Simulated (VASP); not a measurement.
Input:

```xyz
2
Lattice="0.0000 2.4946 2.4946 2.4946 0.0000 2.4946 2.4946 2.4946 0.0000" Properties=species:S:1:pos:R:3 pbc="T T T"
In     0.0000     0.0000     0.0000
N      1.2473     1.2473     1.2473
```

Calculation: PBEsol GGA, VASP's PBE PAW potentials (set 64) (plane waves; VASP 6.6.1). Run with 600 eV cut-off, 12×12×12 Γ-centred mesh, first-order Methfessel-Paxton smearing of 0.10 eV, potentials In_d N.

Each row applies one change to this cell, which was relaxed at other settings and keeps the small stress of the first row; at a fixed cut-off the stress holds a Pulay part, so it need not integrate to ΔE exactly. Stress is in GPa, positive when the cell is compressed.

| change | ΔE (meV/atom) | σxx | σyy | σzz | largest shear component, with its sign (GPa) | largest force (eV/Å) |
|---|---|---|---|---|---|---|
| none | 0.0 | -0.06 | -0.06 | -0.06 | 0.00 | 0.000 |
| atom 2 (N) moved by -0.100 Å along z | 23.2 | 0.86 | 0.86 | -0.11 | 4.74 | 0.924 |
| isotropic strain of +2.0 % | 21.2 | -7.04 | -7.04 | -7.04 | 0.00 | 0.000 |
| uniaxial strain of +3.0 % along y | 7.0 | -3.20 | -5.08 | -3.20 | 0.00 | 0.000 |
| atom 1 (In) moved by 0.025 Å along z | 1.5 | 0.00 | 0.00 | -0.06 | 1.19 | 0.233 |
| biaxial strain of -0.5 % in the xz plane | 0.8 | 1.41 | 1.14 | 1.41 | 0.00 | 0.000 |
| atom 2 (N) moved by 0.200 Å along z | 91.2 | 3.56 | 3.56 | -0.27 | -9.56 | 1.778 |
| atom 1 (In) moved by -0.200 Å along z | 91.2 | 3.57 | 3.57 | -0.27 | -9.56 | 1.778 |
| atom 1 (In) moved by 0.150 Å along y | 51.9 | 2.00 | -0.17 | 2.00 | 7.14 | 1.365 |

Failed runs are left out, and for metals the shear rows, which the mesh's noise covers.

The compound is InN in the zinc blende structure, a metastable form; wurtzite is the usual one.
